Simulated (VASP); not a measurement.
# NaTcTe3 (Pm-3m) in VASP: a series of runs

The runs below take NaTcTe3 through single point, relaxation of cell and atoms, with r2SCAN.

Everything below comes from runs of VASP 6.6.1. Logs are shortened: lines on timing, memory, paths and dates and some standing lists are left out, and cuts for length are marked.

## (1) The cell of the first run

The structure is cubic, space group Pm-3m (No. 221). The conventional cell has a = 5.321 Å, b = 5.321 Å, c = 5.321 Å, α = 90.00°, β = 90.00°, γ = 90.00°. Within 4.9 Å of Na (site symmetry m-3m) lie 12 Te at 3.76 Å and 8 Tc at 4.61 Å. Tc (site symmetry m-3m) has 6 Te at 2.66 Å within 3.5 Å. Within 3.5 Å of Te (site symmetry 4/mmm) lie 2 Tc at 2.66 Å.

## (2) Single point, r2SCAN

File POSCAR:

```
NaTcTe3
1.0
    5.3209525749      0.0000000000      0.0000000000
    0.0000000000      5.3209525749      0.0000000000
    0.0000000000      0.0000000000      5.3209525749
Na Tc Te
1 1 3
Direct
    0.0000000000      0.0000000000      0.0000000000
    0.5000000000      0.5000000000      0.5000000000
    0.5000000000      0.5000000000      0.0000000000
    0.0000000000      0.5000000000      0.5000000000
    0.5000000000      0.0000000000      0.5000000000
```

File INCAR.step1:

```
PREC = Accurate
ENCUT = 520
ISMEAR = 1
SIGMA = 0.1
LREAL = False
LASPH = True
NELM = 80
NBANDS = 27
GGA = PE
ALGO = Normal
EDIFF = 1E-4
LWAVE = True
LCHARG = False
```

File INCAR.step2:

```
PREC = Accurate
ENCUT = 520
EDIFF = 1E-7
ISMEAR = 1
SIGMA = 0.1
LREAL = False
LASPH = True
NELM = 80
ALGO = Normal
ISIF = 2
LWAVE = False
LCHARG = False
METAGGA = R2SCAN
LMIXTAU = True
NBANDS = 27
ISTART = 1
```

File KPOINTS:

```
regular mesh
0
Gamma
  5 5 5
```

Potentials or basis: VASP PAW PBE potentials, release 64 (Na_pv, Tc_pv, Te).

Run with:

```console
$ cat potpaw_PBE.64/Na_pv/POTCAR potpaw_PBE.64/Tc_pv/POTCAR potpaw_PBE.64/Te/POTCAR > POTCAR
$ cp INCAR.step1 INCAR
$ mpirun -np 1 vasp_std > vasp.out
$ cp INCAR.step2 INCAR
$ mpirun -np 1 vasp_std > vasp.out
```

OUTCAR:

```text
PREC = Accurate
   ENCUT = 520
   EDIFF = 1E-7
   ISMEAR = 1
   LREAL = False
   LASPH = True
   NELM = 80
   ISIF = 2
   METAGGA = R2SCAN
   ISTART = 1

 ion  position               nearest neighbor table
   1  0.000  0.000  0.000-
   2  0.500  0.500  0.500-   3 2.66   4 2.66   5 2.66   3 2.66   5 2.66   4 2.66
   3  0.500  0.500  0.000-   2 2.66   2 2.66
   4  0.000  0.500  0.500-   2 2.66   2 2.66
   5  0.500  0.000  0.500-   2 2.66   2 2.66

  LATTYP: Found a simple cubic cell.
 ALAT       =     5.3209525749

  Lattice vectors:

 A1 = (   5.3209525749,   0.0000000000,   0.0000000000)
 A2 = (   0.0000000000,   5.3209525749,   0.0000000000)
 A3 = (   0.0000000000,   0.0000000000,   5.3209525749)

Analysis of symmetry for initial positions (statically):
=====================================================================
 Subroutine PRICEL returns:
 Original cell was already a primitive cell.

 Routine SETGRP: Setting up the symmetry group for a
 simple cubic supercell.

 Subroutine GETGRP returns: Found 48 space group operations
 (whereof 48 operations were pure point group operations)
 out of a pool of 48 trial point group operations.

The static configuration has the point symmetry O_h .

Analysis of symmetry for dynamics (positions and initial velocities):
=====================================================================
 Subroutine PRICEL returns:
 Original cell was already a primitive cell.

 Routine SETGRP: Setting up the symmetry group for a
 simple cubic supercell.

 Subroutine GETGRP returns: Found 48 space group operations
 (whereof 48 operations were pure point group operations)
 out of a pool of 48 trial point group operations.

The dynamic configuration has the point symmetry O_h .

 Subroutine INISYM returns: Found 48 space group operations
 (whereof 48 operations are pure point group operations),
 and found     1 'primitive' translations

----------------------------------------------------------------------------------------

                                     Primitive cell

  volume of cell :     150.6497

  direct lattice vectors                    reciprocal lattice vectors
     5.320952575  0.000000000  0.000000000     0.187936274  0.000000000  0.000000000
     0.000000000  5.320952575  0.000000000     0.000000000  0.187936274  0.000000000
     0.000000000  0.000000000  5.320952575     0.000000000  0.000000000  0.187936274

  length of vectors
     5.320952575  5.320952575  5.320952575     0.187936274  0.187936274  0.187936274

  position of ions in fractional coordinates (direct lattice)
     0.000000000  0.000000000  0.000000000
     0.500000000  0.500000000  0.500000000
     0.500000000  0.500000000  0.000000000
     0.000000000  0.500000000  0.500000000
     0.500000000  0.000000000  0.500000000

  ion indices of the primitive-cell ions
   primitive index   ion index
                 1           1
                 2           2
                 3           3
                 4           4
                 5           5

----------------------------------------------------------------------------------------

 KPOINTS: regular mesh

Automatic generation of k-mesh.
 Grid dimensions read from file:
 generate k-points for:    5    5    5

 Generating k-lattice:

  Cartesian coordinates                     Fractional coordinates (reciprocal lattice)
     0.037587255  0.000000000  0.000000000     0.200000000  0.000000000  0.000000000
     0.000000000  0.037587255  0.000000000     0.000000000  0.200000000  0.000000000
     0.000000000  0.000000000  0.037587255     0.000000000  0.000000000  0.200000000

  Length of vectors
     0.037587255  0.037587255  0.037587255

  Shift w.r.t. Gamma in fractional coordinates (k-lattice)
     0.000000000  0.000000000  0.000000000

 Subroutine IBZKPT returns following result:
 ===========================================

 Found     10 irreducible k-points:

 Following reciprocal coordinates:
            Coordinates               Weight
  0.000000  0.000000  0.000000      1.000000
  0.200000  0.000000  0.000000      6.000000
  0.400000  0.000000  0.000000      6.000000
  0.200000  0.200000  0.000000     12.000000
  0.400000  0.200000  0.000000     24.000000
  0.400000  0.400000  0.000000     12.000000
  0.200000  0.200000  0.200000      8.000000
  0.400000  0.200000  0.200000     24.000000
  0.400000  0.400000  0.200000     24.000000
  0.400000  0.400000  0.400000      8.000000
   k-points           NKPTS =     10   k-points in BZ     NKDIM =     10   number of bands    NBANDS=     27
   number of dos      NEDOS =    301   number of ions     NIONS =      5
   total plane-waves  NPLWV =  64000
   dimension x,y,z NGX =    40 NGY =   40 NGZ =   40
   dimension x,y,z NGXF=    80 NGYF=   80 NGZF=   80
   ions per type =               1   1   3
   NGX,Y,Z   is equivalent  to a cutoff of  12.50, 12.50, 12.50 a.u.
   NGXF,Y,Z  is equivalent  to a cutoff of  24.99, 24.99, 24.99 a.u.
 SYSTEM =  unknown system
   PREC   = accura    normal or accurate (medium, high low for compatibility)
   ISTART =      1    job   : 0-new  1-cont  2-samecut
   ICHARG =      0    charge: 1-file 2-atom 10-const
   ISPIN  =      1    spin polarized calculation?
   LNONCOLLINEAR =      F non collinear calculations
   LSORBIT =      F    spin-orbit coupling
   LASPH  =      T    aspherical Exc in radial PAW
   ENCUT  =  520.0 eV  38.22 Ry    6.18 a.u.   9.89  9.89  9.89*2*pi/ulx,y,z
   NELM   =     80;   NELMIN=  2; NELMDL=  0     # of ELM steps
   EDIFF  = 0.1E-06   stopping-criterion for ELM
   LREAL  =      F    real-space projection
   EDIFFG = 0.1E-05   stopping-criterion for IOM
   NSW    =      0    number of steps for IOM
   IBRION =     -1    ionic relax: 0-MD 1-quasi-New 2-CG
   NFREE  =      0    steps in history (QN), initial steepest desc. (CG)
   ISIF   =      2    stress and relaxation
   ISYM   =      2    0-nonsym 1-usesym 2-fastsym
   POTIM  = 0.5000    time-step for ionic-motion
   TEBEG  =    0.0;   TEEND  =   0.0 temperature during run
   PSTRESS=    0.0 pullay stress
   NELECT =      38.0000    total number of electrons
   NUPDOWN=      -1.0000    fix difference up-down
   EMIN   =  10.00;   EMAX   =-10.00  energy-range for DOS
   EFERMI =   0.00;   METHOD = LEGACY
   ISMEAR =     1;   SIGMA  =   0.10  broadening in eV -4-tet -1-fermi 0-gaus
   EFERMI_NEDOS =   21; number of points for ismear=-14 and -15
   IALGO  =     38    algorithm
   IMIX   =      4    mixing-type and parameters
     AMIX     =   0.40;   BMIX     =  1.00
     AMIX_MAG =   1.60;   BMIX_MAG =  1.00
  volume/ion in A,a.u.               =      30.13       203.33
  Fermi-wavevector in a.u.,A,eV,Ry     =   1.034380  1.954694 14.557435  1.069941
  Thomas-Fermi vector in A             =   2.168672
   LORBIT       =      0    0 simple, 1 ext, 2 COOP (PROOUT), +10 PAW based schemes
   METAGGA = R2SCAN    functional components
   LHFCALC =     F    Hartree Fock is set to
   AEXX    =    0.0000 exact exchange contribution
   IVDW    =     0    specifies the selected vdW correction
   LEPSILON=     F    determine dielectric tensor
   LRPA    =     F    only Hartree local field effects (RPA)
 non-spin polarized calculation
 Methfessel and Paxton  Order N= 1 SIGMA  =   0.10
  energy-cutoff  :      520.00
  volume of cell :      150.65
 maximum number of plane-waves:      4069
 NGX is ok and might be reduce to    40
   NGX = 19   NGY = 19   NGZ = 19

 number of electron      37.9999992 magnetization

 Free energy of the ion-electron system (eV)
  ---------------------------------------------------
  ext. energy  EPLUGINS =         0.00000000
  ---------------------------------------------------
  free energy    TOTEN  =      -105.08849405 eV

  energy without entropy =     -105.09209122  energy(sigma->0) =     -105.08969311

 E-fermi :   5.0574     XC(G=0):  -9.3934

 val. band max:        5.0264100546   @ k =   0.4000   0.4000   0.4000
 cond. band min:       5.0680275604   @ k =   0.2000   0.0000   0.0000
 fundamental gap:      0.0416175058
 Fermi energy:         5.0573931197

 k-point     1 :       0.0000    0.0000    0.0000
  band No.  band energies     occupation
      1     -35.2248      2.00000
      2     -35.2248      2.00000
      3     -35.2248      2.00000
      4     -20.8416      2.00000
      5     -20.8416      2.00000
      6     -20.8416      2.00000
[... 19 lines left out ...]
     26       9.8403      0.00000
     27       9.9209      0.00000

 k-point     2 :       0.2000    0.0000    0.0000
  band No.  band energies     occupation
      1     -35.2248      2.00000
      2     -35.2248      2.00000
      3     -35.2240      2.00000
      4     -20.8417      2.00000
      5     -20.8416      2.00000
      6     -20.8416      2.00000
[... 19 lines left out ...]
     26      10.6054      0.00000
     27      10.9950      0.00000

 k-point     3 :       0.4000    0.0000    0.0000
  band No.  band energies     occupation
      1     -35.2247      2.00000
      2     -35.2247      2.00000
      3     -35.2225      2.00000
      4     -20.8419      2.00000
      5     -20.8416      2.00000
      6     -20.8416      2.00000
[... 19 lines left out ...]
     26      11.2529      0.00000
     27      11.2529      0.00000

 k-point     4 :       0.2000    0.2000    0.0000
  band No.  band energies     occupation
      1     -35.2248      2.00000
      2     -35.2239      2.00000
      3     -35.2239      2.00000
      4     -20.8417      2.00000
      5     -20.8417      2.00000
      6     -20.8416      2.00000
[... 19 lines left out ...]
     26      10.7648      0.00000
     27      10.8398      0.00000
[... 96 lines left out ...]
      4     -20.8419      2.00000
      5     -20.8417      2.00000
      6     -20.8417      2.00000
[... 19 lines left out ...]
     26      11.0641      0.00000
     27      11.7987      0.00000

 k-point     9 :       0.4000    0.4000    0.2000
  band No.  band energies     occupation
      1     -35.2236      2.00000
      2     -35.2222      2.00000
      3     -35.2222      2.00000
      4     -20.8418      2.00000
      5     -20.8418      2.00000
      6     -20.8417      2.00000
[... 19 lines left out ...]
     26      11.5606      0.00000
     27      11.6308      0.00000

 k-point    10 :       0.4000    0.4000    0.4000
  band No.  band energies     occupation
      1     -35.2221      2.00000
      2     -35.2221      2.00000
      3     -35.2221      2.00000
      4     -20.8418      2.00000
      5     -20.8418      2.00000
      6     -20.8418      2.00000
[... 19 lines left out ...]
     26      11.8552      0.00000
     27      11.9234      0.00000

------------------------ aborting loop because EDIFF is reached ----------------------------------------

  FORCE on cell =-STRESS in cart. coord.  units (eV):
  Direction    XX          YY          ZZ          XY          YZ          ZX
  --------------------------------------------------------------------------------------
  -------------------------------------------------------------------------------------
  Total       -0.1091150     -0.1091150     -0.1091150      0.0000000      0.0000000     -0.0000000
  in kB       -1.1604511     -1.1604511     -1.1604511      0.0000000      0.0000000     -0.0000000
  external PRESSURE =      -1.1604511 kB  Pullay stress =       0.0000000 kB

 VOLUME and BASIS-vectors are now :
 -----------------------------------------------------------------------------
  energy-cutoff  :      520.00
  volume of cell :      150.65
      direct lattice vectors                 reciprocal lattice vectors
     5.320952575  0.000000000  0.000000000     0.187936274  0.000000000  0.000000000
     0.000000000  5.320952575  0.000000000     0.000000000  0.187936274  0.000000000
     0.000000000  0.000000000  5.320952575     0.000000000  0.000000000  0.187936274

 POSITION                                       TOTAL-FORCE (eV/Angst)
 -----------------------------------------------------------------------------------
      0.00000      0.00000      0.00000         0.000000      0.000000      0.000000
      2.66048      2.66048      2.66048         0.000000      0.000000      0.000000
      2.66048      2.66048      0.00000         0.000000      0.000000      0.000000
      0.00000      2.66048      2.66048         0.000000      0.000000      0.000000
      2.66048      0.00000      2.66048         0.000000      0.000000      0.000000
 -----------------------------------------------------------------------------------
    total drift:                                0.000000      0.000000     -0.000000

  FREE ENERGIE OF THE ION-ELECTRON SYSTEM (eV)
  ---------------------------------------------------
  free  energy   TOTEN  =      -105.0884940505 eV

  energy  without entropy=     -105.0920912216  energy(sigma->0) =     -105.08969311
```

Run time: 77 s. Hardware: 1 thread of Intel Xeon 6975P-C (Granite Rapids), shared host; peak memory 0.28 GiB.

Results:

* Free energy: -105.0885 eV
* Pressure: -0.1 GPa
* Band gap on the k mesh: zero (bands 19 and 20 overlap by 0.63 eV)

Levels at points of the mesh, in eV from the Fermi level:
```csv
k point,band 17,band 18,band 19,band 20,band 21,band 22
"(0.00, 0.00, 0.00)",-1.18,-1.18,-0.24,-0.24,-0.16,-0.16
```

Caveat: the PAW data sets were made with another functional, which shifts forces and pressure a little; spin-orbit coupling is left out, which moves the levels of the heavy elements.

## (3) Single point, r2SCAN

This run uses another cell than the first one, of 30.23 Å³/atom.

Changes to POSCAR since step 2:

```diff
@@ -2,5 +2,5 @@
 1.0
-    5.3209525749      0.0000000000      0.0000000000
-    0.0000000000      5.3209525749      0.0000000000
-    0.0000000000      0.0000000000      5.3209525749
+    5.3269634896      0.0000000000      0.0000000000
+    0.0000000000      5.3269634896      0.0000000000
+    0.0000000000      0.0000000000      5.3269634896
 Na Tc Te
```

File INCAR.step1:

```
ALGO = Normal ; EDIFF = 1E-4
ENCUT = 520 ; GGA = PE
ISMEAR = 1 ; LASPH = True
LCHARG = False ; LREAL = False
LWAVE = True ; NBANDS = 27
NELM = 60 ; PREC = Accurate
SIGMA = 0.1
```

File INCAR.step2:

```
ALGO = Normal ; EDIFF = 1E-6
ENCUT = 520 ; ISIF = 2
ISMEAR = 1 ; ISTART = 1
LASPH = True ; LCHARG = False
LMIXTAU = True ; LREAL = False
LWAVE = False ; METAGGA = R2SCAN
NBANDS = 27 ; NELM = 60
PREC = Accurate ; SIGMA = 0.1
```

File KPOINTS:

```
k-points
0
Gamma
  4 4 4
```

Potentials or basis: VASP PAW PBE potentials, release 64 (Na_pv, Tc_pv, Te).

Run with:

```console
$ cat potpaw_PBE.64/Na_pv/POTCAR potpaw_PBE.64/Tc_pv/POTCAR potpaw_PBE.64/Te/POTCAR > POTCAR
$ cp INCAR.step1 INCAR
$ mpirun -np 1 vasp_std > vasp.out
$ cp INCAR.step2 INCAR
$ mpirun -np 1 vasp_std > vasp.out
```

Wall time 67 s (1 thread of Intel Xeon 6975P-C (Granite Rapids), shared host); peak memory 0.26 GiB.

The run converged. Its results:

```
Free energy            : -105.0731 eV
Pressure               : -0.1 GPa
Band gap on the k mesh : zero (bands 19 and 20 overlap by 1.00 eV)
```

Levels at points of the mesh, in eV from the Fermi level:
| k point | band 17 | band 18 | band 19 | band 20 | band 21 | band 22 |
| --- | --- | --- | --- | --- | --- | --- |
| (0.00, 0.00, 0.00) | -1.00 | -1.00 | -0.23 | -0.23 | -0.01 | -0.01 |
| (0.50, 0.00, 0.00) | -1.63 | -0.32 | -0.32 | -0.19 | 0.52 | 0.52 |
| (0.50, 0.50, 0.00) | -1.99 | -0.03 | 0.48 | 0.57 | 0.57 | 0.73 |
| (0.50, 0.50, 0.50) | 0.10 | 0.10 | 0.78 | 0.78 | 0.78 | 1.71 |

Caveat: the PAW data sets were made with another functional, which shifts forces and pressure a little; spin-orbit coupling is left out, which moves the levels of the heavy elements.

[end of part 1 of 2]

The gap in the log of VASP goes by the Fermi energy; the results here count the filled bands.